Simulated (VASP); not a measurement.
Calculation: RPBE GGA, VASP's PBE PAW potentials (set 64) (plane waves; VASP).

The input files of a VASP run:

KPOINTS:
```
Automatic mesh
0
Gamma
5 5 8
0 0 0
```

### INCAR
```
! general
SYSTEM  = ZnF2
PREC    = Accurate
ENCUT   = 520   ! plane-wave cut-off (eV)
LREAL   = F
LASPH   = T

! electronic loop
EDIFF   = 1E-7
NELM    = 100   ! most electronic steps
ALGO    = Normal   ! blocked Davidson
LMAXMIX = 4

! smearing
ISMEAR  = -5

! functional
GGA     = RP

! ions
ISIF    = 2

! output
LWAVE   = F
LCHARG  = T
LORBIT  = 11   ! lm-projected
NEDOS   = 601   ! DOS grid

! other
LEFG    = T
```

POSCAR:
```
ZnF2
1
    4.8918818575     0.0000000000     0.0000000000
    0.0000000000     4.8918818575     0.0000000000
    0.0000000000     0.0000000000     3.2235330199
Zn F
2 4
Direct
  0.0000000000   0.0000000000   0.0000000000
  0.5000000000   0.5000000000   0.5000000000
  0.3050597937   0.3050597937   0.0000000000
  0.8050597937   0.1949402063   0.5000000000
  0.1949402063   0.8050597937   0.5000000000
  0.6949402063   0.6949402063   0.0000000000
```

POTCAR, in this order: Zn F (PBE.64 set). Program: vasp_std.

What VASP printed:

File OSZICAR:
```
       N       E                     dE             d eps       ncg     rms          rms(c)
DAV:   1     0.601096971284E+03    0.60110E+03   -0.27541E+04  1860   0.222E+03
DAV:   2     0.424665428274E+02   -0.55863E+03   -0.53627E+03  2087   0.527E+02
DAV:   3    -0.232285937912E+02   -0.65695E+02   -0.65312E+02  2133   0.192E+02
DAV:   4    -0.246257544843E+02   -0.13972E+01   -0.13958E+01  2168   0.309E+01
DAV:   5    -0.246394360627E+02   -0.13682E-01   -0.13681E-01  2133   0.291E+00    0.134E+01
DAV:   6    -0.214170026920E+02    0.32224E+01   -0.98183E+00  2974   0.504E+01    0.756E+00
DAV:   7    -0.215727573765E+02   -0.15575E+00   -0.26131E+00  1881   0.113E+01    0.495E+00
DAV:   8    -0.216321141278E+02   -0.59357E-01   -0.90612E-01  2887   0.200E+01    0.224E+00
DAV:   9    -0.215438354833E+02    0.88279E-01   -0.31304E-01  3209   0.171E+01    0.242E-01
DAV:  10    -0.215514003194E+02   -0.75648E-02   -0.83119E-02  2762   0.334E+00    0.327E-01
DAV:  11    -0.215506978480E+02    0.70247E-03   -0.91951E-03  2649   0.187E+00    0.114E-01
DAV:  12    -0.215510283918E+02   -0.33054E-03   -0.23577E-03  1951   0.351E-01    0.482E-02
DAV:  13    -0.215510042022E+02    0.24190E-04   -0.14315E-04  2220   0.393E-01    0.104E-02
DAV:  14    -0.215510055311E+02   -0.13289E-05   -0.45436E-05  2675   0.184E-01    0.968E-03
DAV:  15    -0.215510046896E+02    0.84155E-06   -0.17999E-05  2683   0.112E-01    0.323E-03
DAV:  16    -0.215510049023E+02   -0.21269E-06   -0.19772E-06  2340   0.212E-02    0.139E-03
DAV:  17    -0.215510049387E+02   -0.36445E-07   -0.35277E-07  1949   0.113E-02
   1 F= -.21551005E+02 E0= -.21551005E+02  d E =0.000000E+00
```

OUTCAR:
```
------------------------ aborting loop because EDIFF is reached ----------------------------------------
  FORCE on cell =-STRESS in cart. coord.  units (eV):
  Direction    XX          YY          ZZ          XY          YZ          ZX
  --------------------------------------------------------------------------------------
  Total       -0.0074199     -0.0074199     -0.0868160      0.0000000      0.0000000      0.0000000
  in kB       -0.1541079     -0.1541079     -1.8031277      0.0000000      0.0000000      0.0000000
  external PRESSURE =      -0.7037811 kB  Pullay stress =       0.0000000 kB
  volume of cell :       77.14
      direct lattice vectors                 reciprocal lattice vectors
     4.891881857  0.000000000  0.000000000     0.204420309  0.000000000  0.000000000
     0.000000000  4.891881857  0.000000000     0.000000000  0.204420309  0.000000000
     0.000000000  0.000000000  3.223533020     0.000000000  0.000000000  0.310218631
 POSITION                                       TOTAL-FORCE (eV/Angst)
 -----------------------------------------------------------------------------------
      0.00000      0.00000      0.00000         0.000000      0.000000      0.000000
      2.44594      2.44594      1.61177         0.000000      0.000000      0.000000
      1.49232      1.49232      0.00000         0.007943      0.007943      0.000000
      3.93826      0.95362      1.61177         0.007943     -0.007943      0.000000
      0.95362      3.93826      1.61177        -0.007943      0.007943      0.000000
      3.39957      3.39957      0.00000        -0.007943     -0.007943      0.000000
 -----------------------------------------------------------------------------------
    total drift:                               -0.000000      0.000000      0.000000
  FREE ENERGIE OF THE ION-ELECTRON SYSTEM (eV)
  ---------------------------------------------------
  free  energy   TOTEN  =       -21.5510049387 eV

  energy  without entropy=      -21.5510049387  energy(sigma->0) =      -21.55100494

 total charge

# of ion       s       p       d       tot
------------------------------------------
    1        0.302   0.287   9.909  10.497
    2        0.302   0.287   9.909  10.497
    3        1.739   4.355   0.000   6.094
    4        1.739   4.355   0.000   6.094
    5        1.739   4.355   0.000   6.094
    6        1.739   4.355   0.000   6.094
--------------------------------------------------
tot          7.559  17.996  19.817  45.372

 Electric field gradients after diagonalization (V/A^2)
 (convention: |V_zz| > |V_xx| > |V_yy|)
----------------------------------------------------------------------
 ion       V_xx      V_yy      V_zz     asymmetry (V_yy - V_xx)/ V_zz
----------------------------------------------------------------------
   1      13.961     2.287   -16.248       0.719
   2      13.961     2.287   -16.248       0.719
   3      65.923    29.018   -94.941       0.389
   4      65.923    29.018   -94.941       0.389
   5      65.923    29.018   -94.941       0.389
   6      65.923    29.018   -94.941       0.389
```
(Selected blocks of OUTCAR.)

**OUTCAR**
```
 val. band max:       -2.0174218405   @ k =   0.4000   0.0000   0.3750

 cond. band min:       1.5422091096   @ k =   0.0000   0.0000   0.0000


 Fermi energy:        -1.9995578750

 k-point     1 :       0.0000    0.0000    0.0000
  band No.  band energies     occupation
      1     -23.1029      2.00000
      2     -22.5231      2.00000
      3     -22.5231      2.00000
      4     -22.5072      2.00000
      5      -7.2169      2.00000
      6      -6.6095      2.00000
      7      -6.0043      2.00000
      8      -6.0043      2.00000
      9      -5.7736      2.00000
     10      -4.8941      2.00000
     11      -4.8462      2.00000
     12      -4.7981      2.00000
     13      -4.7981      2.00000
     14      -4.7257      2.00000
     15      -4.5839      2.00000
     16      -4.5839      2.00000
     17      -4.4689      2.00000
     18      -4.4249      2.00000
     19      -3.4988      2.00000
     20      -3.3471      2.00000
     21      -2.9919      2.00000
     22      -2.9919      2.00000
     23      -2.6706      2.00000
     24      -2.1847      2.00000
     25      -2.1847      2.00000
     26      -2.0355      2.00000
     27       1.5422      0.00000
     28       6.8012      0.00000
     29       7.8382      0.00000
     30       7.8382      0.00000
     31      11.6045      0.00000

 k-point     2 :       0.2000    0.0000    0.0000
  band No.  band energies     occupation
      1     -23.0579      2.00000
      2     -22.6208      2.00000
      3     -22.5134      2.00000
      4     -22.4680      2.00000
      5      -7.0559      2.00000
      6      -6.5489      2.00000
      7      -5.9968      2.00000
      8      -5.9930      2.00000
      9      -5.6901      2.00000
     10      -5.1887      2.00000
     11      -5.1509      2.00000
     12      -4.9151      2.00000
     13      -4.9109      2.00000
     14      -4.8474      2.00000
     15      -4.5203      2.00000
     16      -4.5088      2.00000
     17      -4.2657      2.00000
...
```

The compound is ZnF2 in the rutile structure. It was relaxed first, which changed the volume by +12 %.
